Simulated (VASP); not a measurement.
These are PBE GGA, VASP's PBE PAW potentials (set 64) (plane waves; VASP) values.

A VASP calculation is set up with these files.

KPOINTS:
```
Automatic mesh
0
Gamma
1 1 1
0 0 0
```

File POSCAR:
```
Ga32As31N
1.0
 11.5222104212   0.0000000000   0.0000000000
  0.0000000000  11.5222104212   0.0000000000
  0.0000000000   0.0000000000  11.5222104212
Ga As N
32 31 1
Cartesian
  5.7611052106   0.0000000000   0.0000000000
  8.6416578159   2.8805526053   0.0000000000
  8.6416578159   0.0000000000   2.8805526053
  0.0000000000   0.0000000000   0.0000000000
  2.8805526053   2.8805526053   0.0000000000
  5.7611052106   5.7611052106   0.0000000000
  8.6416578159   8.6416578159   0.0000000000
  2.8805526053   0.0000000000   2.8805526053
  5.7817414895   2.9306972651   2.8944944799
  8.5911559676   5.7174936442   2.8875120204
  5.7611052106   0.0000000000   5.7611052106
  8.5982997381   2.8583377836   5.7188647872
  8.6416578159   0.0000000000   8.6416578159
  0.0000000000   5.7611052106   0.0000000000
  2.8805526053   8.6416578159   0.0000000000
  0.0000000000   2.8805526053   2.8805526053
  2.8805526053   5.7611052106   2.8805526053
  5.7611052106   8.6416578159   2.8805526053
  0.0000000000   0.0000000000   5.7611052106
  2.8805526053   2.8805526053   5.7611052106
  5.7397775991   5.7651725509   5.7217683842
  8.6416578159   8.6416578159   5.7611052106
  2.8805526053   0.0000000000   8.6416578159
  5.7611052106   2.8805526053   8.6416578159
  8.6416578159   5.7611052106   8.6416578159
  0.0000000000   8.6416578159   2.8805526053
  0.0000000000   5.7611052106   5.7611052106
  2.8805526053   8.6416578159   5.7611052106
  0.0000000000   2.8805526053   8.6416578159
  2.8805526053   5.7611052106   8.6416578159
  5.7611052106   8.6416578159   8.6416578159
  0.0000000000   8.6416578159   8.6416578159
  7.2013815133   1.4402763027   1.4402763027
 10.0819341186   4.3208289080   1.4402763027
 10.0819341186   1.4402763027   4.3208289080
  1.4402763027   1.4402763027   1.4402763027
  4.3208289080   4.3208289080   1.4402763027
  7.2013815133   7.2013815133   1.4402763027
 10.0819341186  10.0819341186   1.4402763027
  4.3208289080   1.4402763027   4.3208289080
 10.0819341186   7.2013815133   4.3208289080
  7.2013815133   1.4402763027   7.2013815133
 10.0819341186   4.3208289080   7.2013815133
 10.0819341186   1.4402763027  10.0819341186
  1.4402763027   7.2013815133   1.4402763027
  4.3208289080  10.0819341186   1.4402763027
  1.4402763027   4.3208289080   4.3208289080
  4.3208289080   7.2013815133   4.3208289080
  7.2013815133  10.0819341186   4.3208289080
  1.4402763027   1.4402763027   7.2013815133
  4.3208289080   4.3208289080   7.2013815133
  7.2013815133   7.2013815133   7.2013815133
 10.0819341186  10.0819341186   7.2013815133
  4.3208289080   1.4402763027  10.0819341186
  7.2013815133   4.3208289080  10.0819341186
 10.0819341186   7.2013815133  10.0819341186
  1.4402763027  10.0819341186   4.3208289080
  1.4402763027   7.2013815133   7.2013815133
  4.3208289080  10.0819341186   7.2013815133
  1.4402763027   4.3208289080  10.0819341186
  4.3208289080   7.2013815133  10.0819341186
  7.2013815133  10.0819341186  10.0819341186
  1.4402763027  10.0819341186  10.0819341186
  7.1522623302   4.2840730567   4.3356464706
```

### INCAR
```
ALGO = Fast
EDIFF = 1E-5
EDIFFG = -0.03
ENCUT = 400
GGA = PE
IBRION = 2
ISIF = 2
ISMEAR = 0
ISYM = 0
LASPH = T
LCHARG = F
LMAXMIX = 4
LREAL = Auto
LWAVE = T
NELECT = 254.0
NELM = 100
NELMIN = 4
NSW = 60
PREC = Normal
SIGMA = 0.05
SYSTEM = Ga32As31N
```

POTCAR, in this order: Ga As N (PBE.64 set). Program: vasp_gam.

Problem. What will the output report for the largest plane-wave count and the FFT grid (NGX, NGY, NGZ)?

Solution. 
| Property | Result |
|---|---|
| largest plane-wave count | 13913 |
| FFT grid (NGX, NGY, NGZ) | 56 × 56 × 56 |

The cell is a supercell with a defect, built from GaAs (zinc blende): N_As, charge +2. The run is not spin-polarised, so no state with unpaired spins was tried.
